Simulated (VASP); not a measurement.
# Si (Pm-3m) in VASP: further runs, part 2 of 3

VASP 6.6.1.

## Step 4: Relaxation of cell and atoms, PBE, target pressure 55 GPa, at which the enthalpy is minimised

This run uses another cell than the first one, of 10.84 Å³/atom, 0.897 times its volume.

The input, INCAR:

```
PREC = Accurate
ENCUT = 600
EDIFF = 1E-7
ISMEAR = -1
SIGMA = 0.1
LREAL = False
LASPH = True
NELM = 100
ALGO = Normal
ISIF = 3
LWAVE = False
LCHARG = False
GGA = PE
IBRION = 2
NSW = 60
EDIFFG = -0.005
PSTRESS = 550.0
```

The input, KPOINTS:

```
Automatic mesh
0
Gamma
  16 16 16
```

The input, POSCAR:

```
Si
1.0
    2.2131341418      0.0000000000      0.0000000000
    0.0000000000      2.2131341418      0.0000000000
    0.0000000000      0.0000000000      2.2131341418
Si
1
Direct
    0.0000000000      0.0000000000      0.0000000000
```

Potentials or basis: VASP PAW PBE potentials, release 64 (Si).

Launch:

```console
cat potpaw_PBE.64/Si/POTCAR > POTCAR
mpirun -np 1 vasp_std > vasp.out
```

OUTCAR:

```text
PREC = Accurate
   ENCUT = 600
   EDIFF = 1E-7
   ISMEAR = -1
   LREAL = False
   LASPH = True
   NELM = 100
   ISIF = 3
   GGA = PE
   IBRION = 2
   NSW = 60
   EDIFFG = -0.005
   PSTRESS = 550.0

 ion  position               nearest neighbor table
   1  0.000  0.000  0.000-

  LATTYP: Found a simple cubic cell.
 ALAT       =     2.2131341418

  Lattice vectors:

 A1 = (   2.2131341418,   0.0000000000,   0.0000000000)
 A2 = (   0.0000000000,   2.2131341418,   0.0000000000)
 A3 = (   0.0000000000,   0.0000000000,   2.2131341418)

Analysis of symmetry for initial positions (statically):
=====================================================================
 Subroutine PRICEL returns:
 Original cell was already a primitive cell.

 Routine SETGRP: Setting up the symmetry group for a
 simple cubic supercell.

 Subroutine GETGRP returns: Found 48 space group operations
 (whereof 48 operations were pure point group operations)
 out of a pool of 48 trial point group operations.

The static configuration has the point symmetry O_h .

Analysis of symmetry for dynamics (positions and initial velocities):
=====================================================================
 Subroutine PRICEL returns:
 Original cell was already a primitive cell.

 Routine SETGRP: Setting up the symmetry group for a
 simple cubic supercell.

 Subroutine GETGRP returns: Found 48 space group operations
 (whereof 48 operations were pure point group operations)
 out of a pool of 48 trial point group operations.

The dynamic configuration has the point symmetry O_h .

 Subroutine INISYM returns: Found 48 space group operations
 (whereof 48 operations are pure point group operations),
 and found     1 'primitive' translations

----------------------------------------------------------------------------------------

                                     Primitive cell

  volume of cell :      10.8398

  direct lattice vectors                    reciprocal lattice vectors
     2.213134142  0.000000000  0.000000000     0.451847893  0.000000000  0.000000000
     0.000000000  2.213134142  0.000000000     0.000000000  0.451847893  0.000000000
     0.000000000  0.000000000  2.213134142     0.000000000  0.000000000  0.451847893

  length of vectors
     2.213134142  2.213134142  2.213134142     0.451847893  0.451847893  0.451847893

  position of ions in fractional coordinates (direct lattice)
     0.000000000  0.000000000  0.000000000

  ion indices of the primitive-cell ions
   primitive index   ion index
                 1           1

----------------------------------------------------------------------------------------

 KPOINTS: Automatic mesh

Automatic generation of k-mesh.
 Grid dimensions read from file:
 generate k-points for:   16   16   16

 Generating k-lattice:

  Cartesian coordinates                     Fractional coordinates (reciprocal lattice)
     0.028240493  0.000000000  0.000000000     0.062500000  0.000000000  0.000000000
     0.000000000  0.028240493  0.000000000     0.000000000  0.062500000  0.000000000
     0.000000000  0.000000000  0.028240493     0.000000000  0.000000000  0.062500000

  Length of vectors
[... 38 lines left out ...]
   number of dos      NEDOS =    301   number of ions     NIONS =      1
   total plane-waves  NPLWV =   5832
   dimension x,y,z NGX =    18 NGY =   18 NGZ =   18
   dimension x,y,z NGXF=    36 NGYF=   36 NGZF=   36
   ions per type =               1
   NGX,Y,Z   is equivalent  to a cutoff of  13.52, 13.52, 13.52 a.u.
   NGXF,Y,Z  is equivalent  to a cutoff of  27.04, 27.04, 27.04 a.u.
 SYSTEM =  unknown system
   PREC   = accura    normal or accurate (medium, high low for compatibility)
   ISTART =      0    job   : 0-new  1-cont  2-samecut
   ICHARG =      2    charge: 1-file 2-atom 10-const
   ISPIN  =      1    spin polarized calculation?
   LNONCOLLINEAR =      F non collinear calculations
   LSORBIT =      F    spin-orbit coupling
   LASPH  =      T    aspherical Exc in radial PAW
   ENCUT  =  600.0 eV  44.10 Ry    6.64 a.u.   4.42  4.42  4.42*2*pi/ulx,y,z
   NELM   =    100;   NELMIN=  2; NELMDL= -5     # of ELM steps
   EDIFF  = 0.1E-06   stopping-criterion for ELM
   LREAL  =      F    real-space projection
   EDIFFG = -.5E-02   stopping-criterion for IOM
   NSW    =     60    number of steps for IOM
   IBRION =      2    ionic relax: 0-MD 1-quasi-New 2-CG
   NFREE  =      1    steps in history (QN), initial steepest desc. (CG)
   ISIF   =      3    stress and relaxation
   ISYM   =      2    0-nonsym 1-usesym 2-fastsym
   POTIM  = 0.5000    time-step for ionic-motion
   TEBEG  =    0.0;   TEEND  =   0.0 temperature during run
   PSTRESS=  550.0 pullay stress
   NELECT =       4.0000    total number of electrons
   NUPDOWN=      -1.0000    fix difference up-down
   EMIN   =  10.00;   EMAX   =-10.00  energy-range for DOS
   EFERMI =   0.00;   METHOD = LEGACY
   ISMEAR =    -1;   SIGMA  =   0.10  broadening in eV -4-tet -1-fermi 0-gaus
   EFERMI_NEDOS =   21; number of points for ismear=-14 and -15
   IALGO  =     38    algorithm
   IMIX   =      4    mixing-type and parameters
     AMIX     =   0.40;   BMIX     =  1.00
     AMIX_MAG =   1.60;   BMIX_MAG =  1.00
  volume/ion in A,a.u.               =      10.84        73.15
  Fermi-wavevector in a.u.,A,eV,Ry     =   1.174232  2.218976 18.759982  1.378820
  Thomas-Fermi vector in A             =   2.310632
   LORBIT       =      0    0 simple, 1 ext, 2 COOP (PROOUT), +10 PAW based schemes
   GGA     = PE    functional components
   LHFCALC =     F    Hartree Fock is set to
   AEXX    =    0.0000 exact exchange contribution
   IVDW    =     0    specifies the selected vdW correction
   LEPSILON=     F    determine dielectric tensor
   LRPA    =     F    only Hartree local field effects (RPA)
 conjugate gradient relaxation of ions
 non-spin polarized calculation
  energy-cutoff  :      600.00
  volume of cell :       10.84
 maximum number of plane-waves:       375
 NGX is ok and might be reduce to    18
   NGX =  9   NGY =  9   NGZ =  9

--------------------------------------- Ionic step        1  -------------------------------------------

 number of electron       4.0000000 magnetization

 Free energy of the ion-electron system (eV)
  ---------------------------------------------------
  ext. energy  EPLUGINS =         0.00000000
  ---------------------------------------------------
  free energy    TOTEN  =        -3.96810676 eV

  energy without entropy =       -3.95858160  energy(sigma->0) =       -3.96334418

------------------------ aborting loop because EDIFF is reached ----------------------------------------

  FORCE on cell =-STRESS in cart. coord.  units (eV):
  Direction    XX          YY          ZZ          XY          YZ          ZX
  --------------------------------------------------------------------------------------
  -------------------------------------------------------------------------------------
  Total        6.2736000      6.2736000      6.2736000     -0.0000000     -0.0000000     -0.0000000
  in kB      927.2656911    927.2656911    927.2656911     -0.0000000     -0.0000000     -0.0000000
  external PRESSURE =     377.2656911 kB  Pullay stress =     550.0000000 kB
[... 24 lines left out ...]
--------------------------------------- Ionic step        2  -------------------------------------------

 number of electron       3.9999999 magnetization

 E-fermi :   8.8886     XC(G=0): -10.8303

 val. band max:        8.8153680864   @ k =   0.5000   0.3750   0.0625
 cond. band min:       8.9003136875   @ k =   0.5000   0.4375   0.4375
 fundamental gap:      0.0849456011
 Fermi energy:         8.8885695576

 k-point     1 :       0.0000    0.0000    0.0000
  band No.  band energies     occupation
      1      -4.7238      2.00000
      2      16.3866      0.00000
      3      16.3866      0.00000
      4      16.9707      0.00000
      5      16.9707      0.00000
      6      16.9707      0.00000
[... 276 lines left out ...]
  energy  without entropy=       -4.5528131519  energy(sigma->0) =       -4.55743389

  enthalpy is  TOTEN    =        -0.3807519446 eV   P V=        4.1813026838

[... ionic steps 4 to 15 ...]

--------------------------------------- Ionic step       16  -------------------------------------------

 number of electron       4.0000000 magnetization

------------------------ aborting loop because EDIFF is reached ----------------------------------------
[... 69 lines left out ...]
--------------------------------------- Ionic step       18  -------------------------------------------

 number of electron       4.0000000 magnetization

 Free energy of the ion-electron system (eV)
  ---------------------------------------------------
  ext. energy  EPLUGINS =         0.00000000
  ---------------------------------------------------
  free energy    TOTEN  =        -4.52619177 eV

  energy without entropy =       -4.51696125  energy(sigma->0) =       -4.52157651

 E-fermi :  12.3106     XC(G=0): -11.8319

 val. band max:       12.2821729121   @ k =   0.5000   0.5000   0.0000
 cond. band min:      12.3836658578   @ k =   0.5000   0.5000   0.0625
 fundamental gap:      0.1014929456
 Fermi energy:        12.3106060826

 k-point     1 :       0.0000    0.0000    0.0000
  band No.  band energies     occupation
      1      -3.6531      2.00000
      2      19.7976      0.00000
      3      19.7976      0.00000
      4      22.1485      0.00000
      5      22.1485      0.00000
      6      22.1485      0.00000
[... 239 lines left out ...]
  energy  without entropy=       -4.5169612537  energy(sigma->0) =       -4.52157651

  enthalpy is  TOTEN    =        -0.3816224483 eV   P V=        4.1445693236

 reached required accuracy - stopping structural energy minimisation
```

OSZICAR:

```text
N       E                     dE             d eps       ncg     rms          rms(c)
DAV:   1     0.248231873309E+00    0.24823E+00   -0.22069E+03  2274   0.600E+02
[... 97 lines left out ...]
DAV:   3    -0.452848967393E+01    0.94558E-06   -0.57853E-07  2358   0.453E-03    0.193E-03
DAV:   4    -0.452848966682E+01    0.71140E-08   -0.24452E-09  1008   0.523E-04
  17 F= -.38161869E+00 E0= -.37700308E+00  d E =-.124710E-04
       N       E                     dE             d eps       ncg     rms          rms(c)
DAV:   1    -0.452619193073E+01    0.22977E-02   -0.26496E-05  2424   0.307E-02    0.621E-03
DAV:   2    -0.452619172207E+01    0.20866E-06   -0.20025E-07  2016   0.461E-03    0.364E-03
DAV:   3    -0.452619177182E+01   -0.49753E-07   -0.21872E-07  2106   0.279E-03
  18 F= -.38162245E+00 E0= -.37700719E+00  d E =-.162297E-04
```

CONTCAR:

```text
Si
   1.00000000000000
     2.2940828612274990   -0.0000000000000000   -0.0000000000000000
    -0.0000000000000000    2.2940828612274986   -0.0000000000000000
    -0.0000000000000000   -0.0000000000000000    2.2940828612274982
  Si
     1
Direct
     0.0000000000000000    0.0000000000000000    0.0000000000000000

  0.00000000E+00  0.00000000E+00  0.00000000E+00
```

Wall time 32 s (1 thread of Intel Xeon 6975P-C (Granite Rapids), shared host); peak memory 0.12 GiB.

What came out:

```
Free energy                                            : -4.5262 eV
Relaxed volume                                         : 12.07 Å³/atom
Relaxed cell                                           : a = 2.294 Å, b = 2.294 Å, c = 2.294 Å, α = 90.00°, β = 90.00°, γ = 90.00°
Space group after relaxing (to 0.05 Å)                 : Pm-3m (No. 221)
Energy change on relaxing (the enthalpy is what falls) : -558.1 meV/atom
Ionic steps                                            : 18
Pressure after relaxing                                : 55.0 GPa
Band gap on the k mesh                                 : zero (band 2 reaches 19.80 eV, above the bottom of band 3 at 9.58 eV)
```

The path:
```
step  energy change (eV)  largest force (eV/Å)  pressure (GPa)  volume (Å³)
   1              0.0000                0.0000           92.73        10.84
   2             -1.0935                0.0000            6.07        15.36
   3             -0.5939                0.0000           52.43        12.18
   4             -0.5609                0.0000           54.80        12.08
   5             -0.5520                0.0000           55.43        12.06
   6             -0.5523                0.0000           55.42        12.06
   7             -0.5529                0.0000           55.37        12.06
   8             -0.5529                0.0000           55.37        12.06
   9             -0.5529                0.0000           55.37        12.06
  10             -0.5529                0.0000           55.37        12.06
  11             -0.5530                0.0000           55.36        12.06
  12             -0.5531                0.0000           55.35        12.06
  13             -0.5534                0.0000           55.34        12.06
  14             -0.5538                0.0000           55.31        12.06
  15             -0.5548                0.0000           55.24        12.06
  16             -0.5566                0.0000           55.10        12.07
  17             -0.5604                0.0000           54.84        12.08
  18             -0.5581                0.0000           55.00        12.07
```

Final structure:
```
Si
1.0
     2.29408    0.00000    0.00000
     0.00000    2.29408    0.00000
     0.00000    0.00000    2.29408
Si
1
Direct
  0.00000 0.00000 0.00000
```

Levels at points of the mesh, in eV from the Fermi level:
```
           k point  band 1  band 2  band 3  band 4  band 5  band 6
(0.00, 0.00, 0.00)  -15.96    7.49    7.49    9.84    9.84    9.84
(0.50, 0.00, 0.00)   -9.78   -8.68   10.81   14.78   14.78   16.24
(0.50, 0.50, 0.00)   -3.78   -3.78   -2.73   -0.03   19.60   19.84
(0.50, 0.50, 0.50)    0.96    0.96    0.96    4.51    4.51    4.51
```

Caveat: the cell is relaxed towards a set pressure, so the enthalpy falls and the energy may rise.

## Step 5: Relaxation of cell and atoms, PBE, target pressure 55 GPa, at which the enthalpy is minimised

The input, INCAR:

```
SYSTEM = Si
PREC = Accurate
ENCUT = 600
EDIFF = 1E-7
ISMEAR = -1
SIGMA = 0.1
LREAL = .False.
LASPH = .True.
NELM = 80
ALGO = Normal
ISIF = 3
LWAVE = .False.
LCHARG = .False.
GGA = PE
IBRION = 2
NSW = 32
EDIFFG = -0.005
PSTRESS = 550.0
```

The input, KPOINTS:

```
regular mesh
0
Gamma
  16 16 16
  0 0 0
```

The input, POSCAR:

```
Si
1.0
    2.2944710605      0.0000000000      0.0000000000
    0.0000000000      2.2944710605      0.0000000000
    0.0000000000      0.0000000000      2.2944710605
Si
1
Direct
    0.0000000000      0.0000000000      0.0000000000
```

Potentials or basis: VASP PAW PBE potentials, release 64 (Si).

Launch:

```console
cat potpaw_PBE.64/Si/POTCAR > POTCAR
mpirun -np 1 vasp_std > vasp.out
```

OUTCAR:

```text
SYSTEM = Si
   PREC = Accurate
   ENCUT = 600
   EDIFF = 1E-7
   ISMEAR = -1
   LREAL = .False.
   LASPH = .True.
   NELM = 80
   ISIF = 3
   GGA = PE
   IBRION = 2
   NSW = 32
   EDIFFG = -0.005
   PSTRESS = 550.0

 ion  position               nearest neighbor table
   1  0.000  0.000  0.000-

  LATTYP: Found a simple cubic cell.
 ALAT       =     2.2944710605

  Lattice vectors:

 A1 = (   2.2944710605,   0.0000000000,   0.0000000000)
 A2 = (   0.0000000000,   2.2944710605,   0.0000000000)
 A3 = (   0.0000000000,   0.0000000000,   2.2944710605)

Analysis of symmetry for initial positions (statically):
=====================================================================
 Subroutine PRICEL returns:
 Original cell was already a primitive cell.

[... 247 lines left out ...]
  free energy    TOTEN  =        -4.52619929 eV

  energy without entropy =       -4.51696881  energy(sigma->0) =       -4.52158405

 E-fermi :  12.3110     XC(G=0): -11.8320

 val. band max:       12.2824009799   @ k =   0.5000   0.5000   0.0000
 cond. band min:      12.3838865808   @ k =   0.5000   0.5000   0.0625
 fundamental gap:      0.1014856009
 Fermi energy:        12.3109524205

 k-point     1 :       0.0000    0.0000    0.0000
  band No.  band energies     occupation
      1      -3.6530      2.00000
      2      19.7979      0.00000
      3      19.7979      0.00000
      4      22.1490      0.00000
      5      22.1490      0.00000
      6      22.1490      0.00000
[... 199 lines left out ...]
 k-point    24 :       0.5000    0.1250    0.0000
  band No.  band energies     occupation
      1       2.9469      2.00000
      2       4.0208      2.00000
      3      20.5010      0.00000
      4      24.1207      0.00000
      5      27.3900      0.00000
      6      28.8706      0.00000

 [... further k-points ...]

------------------------ aborting loop because EDIFF is reached ----------------------------------------

  FORCE on cell =-STRESS in cart. coord.  units (eV):
  Direction    XX          YY          ZZ          XY          YZ          ZX
  --------------------------------------------------------------------------------------
  -------------------------------------------------------------------------------------
  Total        4.1454139      4.1454139      4.1454139     -0.0000000     -0.0000000      0.0000000
  in kB      550.1237304    550.1237304    550.1237304     -0.0000000     -0.0000000      0.0000000
  external PRESSURE =       0.1237304 kB  Pullay stress =     550.0000000 kB
[... 20 lines left out ...]
  energy  without entropy=       -4.5169688059  energy(sigma->0) =       -4.52158405

  enthalpy is  TOTEN    =        -0.3817177854 eV   P V=        4.1444815004

 reached required accuracy - stopping structural energy minimisation
```

OSZICAR:

```text
N       E                     dE             d eps       ncg     rms          rms(c)
DAV:   1    -0.461615181836E+00   -0.46162E+00   -0.21649E+03  2220   0.594E+02
DAV:   2    -0.450812763507E+01   -0.40465E+01   -0.38686E+01  2862   0.469E+01
DAV:   3    -0.454518436441E+01   -0.37057E-01   -0.36450E-01  2406   0.454E+00
[... 15 lines left out ...]
       N       E                     dE             d eps       ncg     rms          rms(c)
DAV:   1    -0.452620201322E+01   -0.43142E-02   -0.92523E-05  2430   0.574E-02    0.116E-02
DAV:   2    -0.452620048920E+01    0.15240E-05   -0.70162E-07  2112   0.866E-03    0.681E-03
DAV:   3    -0.452619929436E+01    0.11948E-05   -0.76471E-07  2370   0.523E-03    0.225E-03
DAV:   4    -0.452619928580E+01    0.85599E-08   -0.31857E-09  1056   0.601E-04
   3 F= -.38171779E+00 E0= -.37710255E+00  d E =-.308283E-05
```

CONTCAR:

```text
Si
   1.00000000000000
     2.2940666572877091   -0.0000000000000000    0.0000000000000000
    -0.0000000000000000    2.2940666572877091    0.0000000000000000
     0.0000000000000000   -0.0000000000000000    2.2940666572877091
  Si
     1
Direct
     0.0000000000000000    0.0000000000000000    0.0000000000000000

  0.00000000E+00  0.00000000E+00  0.00000000E+00
```

Wall time 9.3 s (1 thread of Intel Xeon 6975P-C (Granite Rapids), shared host); peak memory 0.12 GiB.

What came out:

```
Free energy                                            : -4.5262 eV
Relaxed volume                                         : 12.07 Å³/atom
Relaxed cell                                           : a = 2.294 Å, b = 2.294 Å, c = 2.294 Å, α = 90.00°, β = 90.00°, γ = 90.00°
Space group after relaxing (to 0.05 Å)                 : Pm-3m (No. 221)
Energy change on relaxing (the enthalpy is what falls) : +2.2 meV/atom
Ionic steps                                            : 3
Pressure after relaxing                                : 55.0 GPa
Band gap on the k mesh                                 : zero (band 2 reaches 19.80 eV, above the bottom of band 3 at 9.58 eV)
```

Step by step:
| step | energy change (eV) | largest force (eV/Å) | pressure (GPa) | volume (Å³) |
| --- | --- | --- | --- | --- |
| 1 | 0.0000 | 0.0000 | 54.86 | 12.08 |
| 2 | 0.0065 | 0.0000 | 55.32 | 12.06 |
| 3 | 0.0022 | 0.0000 | 55.01 | 12.07 |

Final structure:
```
CELL_PARAMETERS angstrom
2.29407 0.00000 0.00000
0.00000 2.29407 0.00000
0.00000 0.00000 2.29407
ATOMIC_POSITIONS crystal
Si 0.00000 0.00000 0.00000
```

Caveat: the cell is relaxed towards a set pressure, so the enthalpy falls and the energy may rise.

## Step 6: Single point, PBE

The input, INCAR:

```
SYSTEM = Si
ALGO = Normal
EDIFF = 1E-7
ENCUT = 520
GGA = PE
ISIF = 2
ISMEAR = -1
LASPH = .TRUE.
LCHARG = .FALSE.
LREAL = .FALSE.
LWAVE = .FALSE.
NBANDS = 8
NELM = 80
PREC = Accurate
SIGMA = 0.1
```

The input, KPOINTS:

```
k-points
0
G
  16 16 16
  0 0 0
```

POSCAR is that of step 5.

Potentials or basis: VASP PAW PBE potentials, release 64 (Si).

Launch:

```console
cat potpaw_PBE.64/Si/POTCAR > POTCAR
mpirun -np 1 vasp_std > vasp.out
```

Run time: 8.3 s. Hardware: 1 thread of Intel Xeon 6975P-C, shared host; peak memory 0.12 GiB.

Results (log left out):

```yaml
Free_energy: -4.5284 eV
Pressure: 54.8 GPa
Band_gap_on_the_k_mesh: zero (band 2 reaches 19.79 eV, above the bottom of band 3 at 9.57 eV)
```

Levels at points of the mesh, in eV from the Fermi level:
```tsv
k point	band 1	band 2	band 3	band 4	band 5
(0.00, 0.00, 0.00)	-15.96	7.49	7.49	9.83	9.83
(0.50, 0.00, 0.00)	-9.78	-8.68	10.81	14.77	14.77
(0.50, 0.50, 0.00)	-3.77	-3.77	-2.73	-0.03	19.60
(0.50, 0.50, 0.50)	0.96	0.96	0.96	4.51	4.51
```

(Continued in part 3 of 3.)
